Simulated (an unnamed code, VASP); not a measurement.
**Two plane-wave programs on MgCl2**

```
CELL_PARAMETERS angstrom
3.37506 0.00000 0.00000
-1.68753 2.92289 0.00000
0.00000 0.00000 32.00000
ATOMIC_POSITIONS crystal
Mg 0.00000 0.00000 0.50000
Cl 0.33333 0.66667 0.54876
Cl 0.33333 0.66667 0.45124
```

Change from the starting cell: biaxial strain -0.040, atoms relaxed.

Alike in both runs: functional PBE; dispersion D3(BJ); k mesh 9 × 9 × 1; occupations gaussian, width 0.02 eV; no spin polarisation.

The unnamed code relaxed the structure, and its values are those at the end. VASP's run is a single point on that final structure, the one shown.

|  | VASP | unnamed code |
| --- | --- | --- |
| version | VASP 6.6.1 | unnamed code |
| potentials or method | VASP PAW PBE potentials, release 64 (Mg, Cl) | scalar-relativistic, plane waves, PAW |
| plane-wave cutoff (eV) | 520 | 420 |
| valence electrons in the cell | 16 | 24 |

```tsv
	VASP	unnamed code	unnamed code less VASP
gap on the k mesh at the Fermi level (eV)	5.08	5.08	-0.001
least direct gap on the mesh (eV)	5.08	5.08	-0.001
rms of the force components (eV/Å)	0.010	0.000	-0.0097
```

With one functional, cell and mesh, what is left measures potentials, basis and numerics. The two sets of potentials don't hold the same shells in valence. The unnamed code warned: «stress_scf_threshold_loose».
